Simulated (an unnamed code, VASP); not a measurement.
# HfO2 (random alloy of the polar orthorhombic (Pca2_1) HfO2 with Si on Hf sites line, x = 0) in two plane-wave programs, part 2 of 2

Wanted: the spread between two codes on one cell, functional and k mesh. Of the first pair: The structure shown is the start of the unnamed-code relaxation below; VASP solves that cell, so the two are compared at the walk's first step.

VASP 6.6.1 and the unnamed code.

So far. Step 3 (VASP: single point, PBE, start cell, pair 1): The run ends at a pressure of 0.68 GPa, with forces up to 1.7 eV/Å.

## 5. The unnamed code: relaxation, PBE

This run makes the geometry at which the two programs are then compared. The cell compared in this pair holds 1095.18 Å³, against 1081.57 Å³ for the pair before.

The structure compared here is the end of the unnamed-code relaxation.

This is the run of step 2 again, met here at its other cell.

## 6. VASP: single point, PBE, relaxed cell, pair 2

The same cell, functional, mesh and smearing now go to VASP, with its own data sets.

INCAR reads:

```
SYSTEM = HfO2
PREC = Accurate
ENCUT = 600
EDIFF = 1E-06
NELM = 120
ISMEAR = -1
SIGMA = 0.025
LREAL = Auto
ALGO = Normal
GGA = PE
NBANDS = 419
LASPH = .TRUE.
LORBIT = 11
LWAVE = .FALSE.
LCHARG = .FALSE.
ISIF = 2
GGA_COMPAT = .FALSE.
EFERMI = MIDGAP
```

POSCAR reads:

```
HfO2
1.0
   10.5878340000      0.0000100000      0.0000230000
    0.0000100000     10.1384010000      0.0000350000
    0.0000220000      0.0000350000     10.2025140000
Hf O
32 64
Direct
    0.0163500000      0.1333400000      0.1282500000
    0.4837400000      0.3670400000      0.3782500000
    0.2663400000      0.3670400000      0.1282500000
    0.2337400000      0.1333400000      0.3782500000
    0.0163500000      0.1333400000      0.6282500000
    0.4837400000      0.3670400000      0.8782400000
    0.2663400000      0.3670400000      0.6282500000
    0.2337400000      0.1333400000      0.8782500000
    0.0163400000      0.6333400000      0.1282500000
    0.4837400000      0.8670400000      0.3782500000
    0.2663500000      0.8670400000      0.1282500000
    0.2337400000      0.6333400000      0.3782500000
    0.0163400000      0.6333400000      0.6282600000
    0.4837500000      0.8670400000      0.8782500000
    0.2663400000      0.8670400000      0.6282500000
    0.2337400000      0.6333400000      0.8782600000
    0.5163400000      0.1333400000      0.1282500000
    0.9837500000      0.3670400000      0.3782500000
    0.7663500000      0.3670400000      0.1282500000
    0.7337400000      0.1333400000      0.3782500000
    0.5163500000      0.1333400000      0.6282500000
    0.9837400000      0.3670400000      0.8782500000
    0.7663400000      0.3670300000      0.6282400000
    0.7337400000      0.1333400000      0.8782500000
    0.5163500000      0.6333400000      0.1282500000
    0.9837500000      0.8670400000      0.3782500000
    0.7663400000      0.8670400000      0.1282500000
    0.7337500000      0.6333400000      0.3782500000
    0.5163500000      0.6333300000      0.6282500000
    0.9837500000      0.8670500000      0.8782500000
[... 60 atom lines left out ...]
    0.9327500000      0.9664000000      0.5566400000
    0.5673400000      0.5339900000      0.8066500000
    0.8646300000      0.7315900000      0.5033300000
    0.6354600000      0.7688000000      0.7533300000
    0.6146300000      0.7687900000      0.5033300000
    0.8854600000      0.7316000000      0.7533300000
```

KPOINTS reads:

```
Automatic mesh
0
Gamma
2 2 2
0 0 0
```

Potentials, in the order of the species: Hf_pv and O (PBE family, release 64).

Command:

```console
export OMP_NUM_THREADS=3
mpirun -np 1 vasp_std
```

What it wrote:

```text
[... set-up lines as in an earlier step ...]
 entering main loop
       N       E                     dE             d eps       ncg     rms          rms(c)
DAV:   1     0.536038320527E+04    0.53604E+04   -0.43299E+05  6704   0.188E+03
DAV:   2    -0.705671950950E+03   -0.60661E+04   -0.58434E+04  7992   0.477E+02
DAV:   3    -0.114112152878E+04   -0.43545E+03   -0.43277E+03  7688   0.111E+02
DAV:   4    -0.115059173559E+04   -0.94702E+01   -0.94299E+01  7768   0.171E+01
[...]
DAV:  15    -0.973947198841E+03   -0.91351E-05   -0.30939E-05  7096   0.888E-03    0.341E-02
DAV:  16    -0.973947197392E+03    0.14487E-05   -0.22464E-06  4936   0.339E-03    0.506E-03
DAV:  17    -0.973947197240E+03    0.15200E-06   -0.27580E-06  5232   0.267E-03
   1 F= -.97394720E+03 E0= -.97394720E+03  d E =0.000000E+00
```

Hardware: 1 × NVIDIA H100 80GB HBM3 (shared with other runs) with 1 MPI rank × 3 threads of AMD EPYC 7R13 (Zen 3), shared host.

From OUTCAR (step 6):

```text
  FREE ENERGIE OF THE ION-ELECTRON SYSTEM (eV)
  ---------------------------------------------------
  free  energy   TOTEN  =      -973.9471972404 eV

  energy  without entropy=     -973.9471972404  energy(sigma->0) =     -973.94719724
```

The run ends at a pressure of -3.40 GPa, with forces up to 0.060 eV/Å.

## 7. Side by side

What differs besides the data sets and the points named for the pairs above, as far as they apply: the data sets hold 1216 valence electrons in the unnamed code (on its default PAW (the set named soft_2) files) and 704 in VASP; the cutoff is 420 eV in the unnamed code and 600 eV in VASP (PREC = Accurate, projectors in real space). Total energies have different zeros and are not compared.

The two programs side by side:

| quantity | unnamed code | VASP | difference |
| --- | --- | --- | --- |
| pressure (GPa) | 0.00 | -3.40 | +3.40 |
| gap on the k mesh (eV) | 4.408 | 4.361 | +0.047 |

Forces on 7 of the 96 atoms, those with the largest forces and the largest differences (eV/Å; atoms numbered as in POSCAR):

| atom | unnamed code x, y, z | VASP x, y, z |
| --- | --- | --- |
| Hf3 | 0.001, 0.000, 0.000 | 0.048, 0.009, 0.034 |
| Hf7 | 0.000, 0.001, 0.000 | 0.047, 0.010, 0.035 |
| Hf15 | 0.001, 0.000, 0.000 | 0.048, 0.009, 0.035 |
| Hf23 | 0.002, 0.001, 0.000 | 0.047, 0.010, 0.035 |
| Hf27 | 0.001, 0.001, 0.000 | 0.047, 0.009, 0.036 |
| Hf30 | -0.001, 0.000, 0.000 | -0.046, 0.007, 0.036 |
| Hf32 | 0.000, -0.001, 0.000 | -0.047, -0.009, 0.035 |

The forces differ by 26 meV/Å r.m.s., where the r.m.s. force is 0.001 eV/Å in the unnamed code and 0.027 eV/Å in VASP: the atoms lie near their places of rest in the unnamed code, so a percentage would say little (all taken over all components). A gap on the mesh is an upper bound, since the band edges may lie between its points; neither run holds spin-orbit coupling, which can move the band edges of a compound of Hf.

## 8. Summary of results

```yaml
r_m_s_force_difference_single_point_pbe_start_cell_pair_1: 6.0 % of the r.m.s. force
r_m_s_force_difference_single_point_pbe_relaxed_cell_pair_2: 26 meV/Å
difference_in_pressure_single_point_pbe_relaxed_cell_pair_2: 3.4 GPa
difference_in_gap_on_the_k_mesh_single_point_pbe_relaxed_cell_pair_2: 0.047 eV
```

What this shows: The difference in pressure is 3.4 GPa (single point, PBE, relaxed cell, pair 2), beyond the 1 GPa picked in this series as the mark of a large difference. The data sets hold unlike numbers of valence electrons (1216 in the unnamed code and 704 in VASP), so part of the differences may come from the potentials. What causes the difference of the single point, PBE, start cell, pair 1 pair stays open here. By the marks of this series, far apart in the single point, PBE, relaxed cell, pair 2 pair: the r.m.s. force difference, 26 meV/Å and the difference in pressure, 3.4 GPa. What causes the difference of the single point, PBE, relaxed cell, pair 2 pair stays open here. Such differences can come from data sets, numerical settings and the points named under the comparisons, not from the functional's error against experiment.

[Lines on the potential files, build, host, timing and source positions are cut from VASP's logs without a mark.]

[Logs are printed without paths, hosts, clocks, repeated set-up lines and the standing remarks that a program may print on its own settings, such as how far it seeks lower states.]

[Hosts, paths, dates, database ids (printed as entryN), source tags and the programs' standing remarks are cut or masked in the printed files.]

[VASP runs that did not converge can be left out without a line of their own.]
